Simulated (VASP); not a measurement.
VASP runs on ZnO (space group P6_3mc) share one base input (PBE GGA, plane waves, VASP's PBE PAW potentials (set 64)) and change the settings named in each case.

**INCAR**
```
# general
SYSTEM   =  ZnO
PREC     =  Accurate
ENCUT    =  400
LREAL    =  .False.
LASPH    =  .True.

# electronic loop
EDIFF    =  1E-6
NELM     =  100
ALGO     =  Normal
LMAXMIX  =  4

# smearing
ISMEAR   =  0
SIGMA    =  0.1

# functional
GGA      =  PE

# ions
ISIF     =  2

# output
LWAVE    =  .False.
LCHARG   =  .False.
```

POSCAR:
```
ZnO
1
    3.1317610000     0.0000000000     0.0000000000
   -1.5658810000     2.7121850000     0.0000000000
    0.0000000000     0.0000000000    10.2525840000
Zn O
4 4
Direct
  0.0000000000   0.0000000000   0.0000000000
  0.0000000000   0.0000000000   0.5000000000
  0.6666670000   0.3333330000   0.7501800000
  0.3333330000   0.6666670000   0.2501800000
  0.0000000000   0.0000000000   0.8121600000
  0.0000000000   0.0000000000   0.3121600000
  0.6666670000   0.3333330000   0.5632900000
  0.3333330000   0.6666670000   0.0632900000
```

File KPOINTS:
```
K-points
0
gamma
10 10 3
0 0 0
```

POTCAR, in this order: Zn O (PBE.64 set). Program: vasp_std.

| change | E(σ→0) (eV/atom) | pressure (GPa) |
|---|---|---|
| base run | -4.3736 | 17.46 |
| EDIFF = 1E-09, ENCUT = 560, KPOINTS 14×14×5 Γ-centred mesh | -4.3660 | 22.40 |
| ENCUT = 200, KPOINTS 8×8×8 Γ-centred mesh shifted by (0.5, 0.5, 0.5) | -4.2170 | -185.70 |
| ENCUT = 320, GGA removed, KPOINTS 6×6×6 Γ-centred mesh, POTCAR Zn O (LDA.64 set) | -5.3335 | ___ |
| GGA removed, KPOINTS 4×4×4 Γ-centred mesh, POTCAR Zn O (LDA.64 set) | -5.2746 | 3.58 |
| ENCUT = 320, SIGMA = 0.136, KPOINTS 2×2×2 Γ-centred mesh | -4.2170 | -0.33 |
| ENCUT = 240, GGA removed, SIGMA = 0.136, KPOINTS 1×1×1 Γ-centred mesh shifted by (0.5, 0.5, 0.5), POTCAR Zn O (LDA.64 set) | -6.0224 | -92.22 |
| AEXX = 0.2, AGGAC = 0.81, AGGAX = 0.72, ALDAC = 0.19, GGA = B3, HFRCUT = -1, ISYM = 3, LHFCALC = .TRUE., PRECFOCK = Fast, KPOINTS 3×3×3 Γ-centred mesh | -5.4466 | -1.68 |

Task: Some entries are withheld; supply them.

Result: 
- ENCUT = 320, GGA removed, KPOINTS 6×6×6 Γ-centred mesh, POTCAR Zn O (LDA.64 set), pressure (GPa): -14.91

Energies of different potentials or functionals have different zeros, and the low cutoffs and coarse k-meshes shift the energies too, so a lower energy here doesn't mean a better converged run.  The pressures carry a negative Pulay error from the incomplete basis: some GPa at 400 eV and far more at 320 eV and below, where the negative values come from the low cutoff and don't show a stretched cell. The B3LYP run uses PBE potentials and a coarse exchange grid (PRECFOCK = Fast), so its pressure is unreliable, and its negative sign doesn't show a stretched cell either.

Left out are runs that ran out of time, are held back, or changed the cell or the kind of run, fixed moments of cells without a moment, rows past the twelfth, gaps on odd meshes, pressures of charged cells and columns that move by less than the noise.

The structure was generated: ZnO was put into an ordered model structure, a four-layer (4H) stacking that shares its space group with wurtzite, the known phase, but isn't wurtzite. The cell was not relaxed at this level, its lattice was scaled by up to 2.5 %.
